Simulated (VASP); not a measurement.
VASP runs on ScB₂Ir₃ (space group P6/mmm) share one base input (LDA (Ceperley-Alder, Perdew-Zunger), plane waves, VASP's LDA PAW potentials (set 64)) and change the settings named in each case.

File POSCAR:
```
ScB2Ir3
5.429670
  1.0000000000   0.0000000000   0.0000000000
 -0.5000000000   0.8660253754   0.0000000000
  0.0000000000   0.0000000000   0.5606252314
Sc B Ir
1 2 3
Direct
  0.0000000000   0.0000000000   0.5000000000
  0.3333330000   0.6666670000   0.5000000000
  0.6666670000   0.3333330000   0.5000000000
  0.0000000000   0.5000000000   0.0000000000
  0.5000000000   0.0000000000   0.0000000000
  0.5000000000   0.5000000000   0.0000000000
```

**KPOINTS**
```
kpoints
0
G
 8 8 13
0 0 0
```

INCAR:
```
! general
SYSTEM =ScB2Ir3
PREC   =Accurate
ENCUT  =400
LREAL  =.FALSE.
LASPH  =.TRUE.

! electronic loop
EDIFF  =1E-6
NELM   =100
ALGO   =Normal
LMAXMIX=6

! smearing
ISMEAR =-1
SIGMA  =0.1

! ions
ISIF   =2

! output
LWAVE  =.FALSE.
LCHARG =.FALSE.
```

POTCAR, in this order: Sc_sv B Ir (LDA.64 set). Program: vasp_std.

**Question.** The input is changed, and against the base run the pressure increases by 4.17 GPa. Which change was made?
A) KPOINTS 2×2×3 Γ-centred mesh
B) GGA_COMPAT = .FALSE., LNONCOLLINEAR = .TRUE., LSORBIT = .TRUE., MAGMOM = 0.0 0.0 0.0 0.0 0.0 0.0 0.0 0.0 0.0 0.0 0.0 0.0 0.0 0.0 0.0 0.0 0.0 0.0, program vasp_ncl
C) GGA = PS, POTCAR Sc_sv B Ir (PBE.64 set)

**Answer.** C, GGA = PS, POTCAR Sc_sv B Ir (PBE.64 set)

At this cut-off the stress carries a Pulay error, which pulls relaxed volumes low.

The structure comes from a computed database's ScB2Ir3 entry (P6/mmm); how it stands against other phases isn't given here. The cell was not relaxed at this level, and it may have been scaled.
